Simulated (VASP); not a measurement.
Calculation: PBE GGA, VASP's PBE PAW potentials (set 64) (plane waves; VASP 6.6.1).

A VASP calculation is set up with these files.

INCAR:
```
# general
SYSTEM  = Gd
PREC    = Accurate
ENCUT   = 400   # plane-wave cut-off (eV)
LREAL   = F
LASPH   = T

# electronic loop
EDIFF   = 1E-6
NELM    = 100
ALGO    = Conjugate
LMAXMIX = 6   # l cut-off of mixed one-centre charges

# smearing
ISMEAR  = 1
SIGMA   = 0.1   # width (eV)

# functional
GGA     = PE   # PBE

# ions
ISIF    = 2

# output
LWAVE   = F
LCHARG  = F
```

POSCAR:
```
Gd
1
    1.7791390000    -3.1852460000     0.0000000000
    1.7791390000     3.1852460000     0.0000000000
    0.0000000000     0.0000000000     5.6523990000
Gd
2
Direct
  0.3333330000   0.6666670000   0.2500000000
  0.6786830000   0.3453490000   0.7500000000
```

KPOINTS:
```
Automatic mesh
0
Gamma
11 11 6
0 0 0
```

POTCAR, in this order: Gd_3 (PBE.64 set). Program: vasp_std.

Output of the run:

OUTCAR:
```
 ion  position               nearest neighbor table
   1  0.333  0.667  0.250-   2 3.48   2 3.48   2 3.53   2 3.53   2 3.54   2 3.54
   2  0.679  0.345  0.750-   1 3.48   1 3.48   1 3.53   1 3.53   1 3.54   1 3.54
  LATTYP: Found a base centered orthorhombic cell.
 ALAT       =     3.5582780000
 B/A-ratio  =     1.7903300417
 C/A-ratio  =     1.5885209081
 Subroutine PRICEL returns:
 Original cell was already a primitive cell.
 Subroutine GETGRP returns: Found  4 space group operations
The static configuration has the point symmetry C_1 .
 The point group associated with its full space group is C_2h.
The dynamic configuration has the point symmetry C_1 .
 Subroutine INISYM returns: Found  4 space group operations
 Subroutine IBZKPT returns following result:
 Found    244 irreducible k-points:

 Following reciprocal coordinates:
            Coordinates               Weight
  0.000000  0.000000  0.000000      1.000000
  0.090909  0.000000  0.000000      2.000000
  0.000000  0.090909  0.000000      2.000000
  0.181818  0.000000  0.000000      2.000000
  0.000000  0.181818  0.000000      2.000000
  0.272727  0.000000  0.000000      2.000000
  0.000000  0.272727  0.000000      2.000000
  0.363636  0.000000  0.000000      2.000000
  0.000000  0.363636  0.000000      2.000000
  0.454545 -0.000000  0.000000      2.000000
 -0.000000  0.454545  0.000000      2.000000
  0.090909  0.090909  0.000000      2.000000
  0.181818  0.090909  0.000000      2.000000
  0.090909  0.181818  0.000000      2.000000
  0.272727  0.090909  0.000000      2.000000
  0.090909  0.272727  0.000000      2.000000
  0.363636  0.090909  0.000000      2.000000
  0.090909  0.363636  0.000000      2.000000
  0.454545  0.090909  0.000000      2.000000
  0.090909  0.454545  0.000000      2.000000
 -0.454545  0.090909  0.000000      2.000000
  0.090909 -0.454545  0.000000      2.000000
 -0.363636  0.090909  0.000000      2.000000
  0.090909 -0.363636  0.000000      2.000000
 -0.272727  0.090909  0.000000      2.000000
  0.090909 -0.272727  0.000000      2.000000
 -0.181818  0.090909  0.000000      2.000000
  0.090909 -0.181818  0.000000      2.000000
 -0.090909  0.090909  0.000000      2.000000
  0.181818  0.181818  0.000000      2.000000
  0.272727  0.181818  0.000000      2.000000
  0.181818  0.272727  0.000000      2.000000
  0.363636  0.181818  0.000000      2.000000
  0.181818  0.363636  0.000000      2.000000
  0.454545  0.181818  0.000000      2.000000
  0.181818  0.454545  0.000000      2.000000
 -0.454545  0.181818  0.000000      2.000000
  0.181818 -0.454545  0.000000      2.000000
 -0.363636  0.181818  0.000000      2.000000
  0.181818 -0.363636  0.000000      2.000000
   k-points           NKPTS =    244   k-points in BZ     NKDIM =    244   number of bands    NBANDS=     13
   number of dos      NEDOS =    301   number of ions     NIONS =      2
   total plane-waves  NPLWV =  23040
   dimension x,y,z NGX =    24 NGY =   24 NGZ =   40
   dimension x,y,z NGXF=    48 NGYF=   48 NGZF=   80
   ions per type =               2
   PREC   = accura    normal or accurate (medium, high low for compatibility)
   ISTART =      0    job   : 0-new  1-cont  2-samecut
   ICHARG =      2    charge: 1-file 2-atom 10-const
   ISPIN  =      1    spin polarized calculation?
   LNONCOLLINEAR =      F non collinear calculations
   LSORBIT =      F    spin-orbit coupling
   INIWAV =      1    electr: 0-lowe 1-rand  2-diag
   ENCUT  =  400.0 eV  29.40 Ry    5.42 a.u.   5.95  5.95  9.22*2*pi/ulx,y,z
   NELM   =    100;   NELMIN=  2; NELMDL= -5     # of ELM steps
   EDIFF  = 0.1E-05   stopping-criterion for ELM
...
```

### OSZICAR
```
       N       E                     dE             d eps       ncg     rms           ort
DAV:   1     0.339270616193E+02    0.33927E+02   -0.77873E+03  3172   0.105E+03
DAV:   2    -0.764443301110E+01   -0.41571E+02   -0.40510E+02  3172   0.208E+02
DAV:   3    -0.911409610771E+01   -0.14697E+01   -0.13844E+01  3172   0.249E+01
DAV:   4    -0.914034912903E+01   -0.26253E-01   -0.26044E-01  3172   0.346E+00
DAV:   5    -0.914108482234E+01   -0.73569E-03   -0.73550E-03  3172   0.426E-01
SDA:   6    -0.913655465668E+01    0.45302E-02   -0.73550E-03  3172   0.477E-01   0.000E+00
CGA:   7    -0.914865781308E+01   -0.12103E-01   -0.12114E-01  3172   0.696E-02  -0.205E-03
CGA:   8    -0.915084317657E+01   -0.21854E-02   -0.21873E-02  3172   0.144E-02  -0.184E-04
CGA:   9    -0.915134118090E+01   -0.49800E-03   -0.49743E-03  3172   0.378E-03   0.441E-05
CGA:  10    -0.915147356463E+01   -0.13238E-03   -0.13238E-03  3172   0.820E-04   0.210E-07
CGA:  11    -0.915150536808E+01   -0.31803E-04   -0.31650E-04  3172   0.192E-04   0.106E-05
CGA:  12    -0.915151199720E+01   -0.66291E-05   -0.65377E-05  3172   0.345E-05   0.113E-05
CGA:  13    -0.915151346911E+01   -0.14719E-05   -0.14585E-05  3172   0.110E-05   0.101E-06
CGA:  14    -0.915151418871E+01   -0.71960E-06   -0.72192E-06  3172   0.527E-06  -0.168E-06
   1 F= -.91515142E+01 E0= -.91514282E+01  d E =-.257863E-03
```

OUTCAR:
```
------------------------ aborting loop because EDIFF is reached ----------------------------------------
  FORCE on cell =-STRESS in cart. coord.  units (eV):
  Direction    XX          YY          ZZ          XY          YZ          ZX
  --------------------------------------------------------------------------------------
  Total        0.8436276      0.0355621      0.5491177     -0.0552221      0.0000000      0.0000000
  in kB       21.0982148      0.8893693     13.7328400     -1.3810448      0.0000000      0.0000000
  external PRESSURE =      11.9068081 kB  Pullay stress =       0.0000000 kB
  volume of cell :       64.06
      direct lattice vectors                 reciprocal lattice vectors
     1.779139000 -3.185246000  0.000000000     0.281034815 -0.156973747  0.000000000
     1.779139000  3.185246000  0.000000000     0.281034815  0.156973747  0.000000000
     0.000000000  0.000000000  5.652399000     0.000000000  0.000000000  0.176916032
 POSITION                                       TOTAL-FORCE (eV/Angst)
 -----------------------------------------------------------------------------------
      1.77914      1.06175      1.41310         0.039143     -0.040189      0.000000
      1.82190     -1.06175      4.23930        -0.039143      0.040189      0.000000
 -----------------------------------------------------------------------------------
    total drift:                               -0.000002     -0.000000     -0.000000
  FREE ENERGIE OF THE ION-ELECTRON SYSTEM (eV)
  ---------------------------------------------------
  free  energy   TOTEN  =        -9.1515141887 eV

  energy  without entropy=       -9.1512563253  energy(sigma->0) =       -9.15142823
```
(Selected blocks of OUTCAR.)

### OUTCAR
```
 val. band max:        3.4181436586   @ k =   0.4545   0.1818   0.0000

 cond. band min:       3.4228803088   @ k =  -0.4545   0.3636   0.5000


 Fermi energy:         3.4184757103

 k-point     1 :       0.0000    0.0000    0.0000
  band No.  band energies     occupation
      1     -18.9171      2.00000
      2     -18.2322      2.00000
      3     -18.2035      2.00000
      4     -18.0981      2.00000
      5     -18.0696      2.00000
      6     -18.0237      2.00000
      7      -1.3872      2.00000
      8       1.2575      2.00000
      9       4.8145     -0.00000
     10       5.0324     -0.00000
     11       5.3143     -0.00000
     12       5.4352      0.00000
     13       5.5664      0.00000

 k-point     2 :       0.0909    0.0000    0.0000
  band No.  band energies     occupation
      1     -18.8946      2.00000
      2     -18.2660      2.00000
      3     -18.2323      2.00000
      4     -18.1237      2.00000
      5     -18.0987      2.00000
      6     -18.0347      2.00000
      7      -1.1798      2.00000
      8       1.4560      2.00000
      9       4.6206     -0.00000
     10       4.7274     -0.00000
     11       5.1900     -0.00000
     12       5.5883      0.00000
     13       5.7852      0.00000

 k-point     3 :       0.0000    0.0909    0.0000
  band No.  band energies     occupation
      1     -18.8955      2.00000
      2     -18.2545      2.00000
      3     -18.2436      2.00000
      4     -18.1319      2.00000
      5     -18.0905      2.00000
      6     -18.0336      2.00000
      7      -1.1804      2.00000
      8       1.4521      2.00000
      9       4.6545     -0.00000
     10       4.7006     -0.00000
     11       5.1542     -0.00000
     12       5.5360      0.00000
     13       5.8449      0.00000

 k-point     4 :       0.1818    0.0000    0.0000
  band No.  band energies     occupation
      1     -18.8305      2.00000
      2     -18.3849      2.00000
      3     -18.2784      2.00000
...
```

The 4f electrons are frozen in the core of the lanthanide potential, so 4f levels and their magnetism are missing. The run is not spin-polarised, though real Gd is ferromagnetic at low temperature. Gd is a metal: the printed band maximum and minimum are not the edges of a gap. The all-band solver leaves the empty bands unoptimised.

The crystal is Gd in a distorted hcp structure. The cell was not relaxed at this level: it is strained away from hexagonal symmetry, and atoms are displaced from their ideal sites, so the stress and forces are not those of ideal hcp Gd. The run is one of a series of settings (ALGO = Conjugate against the base run), some of them coarse on purpose.
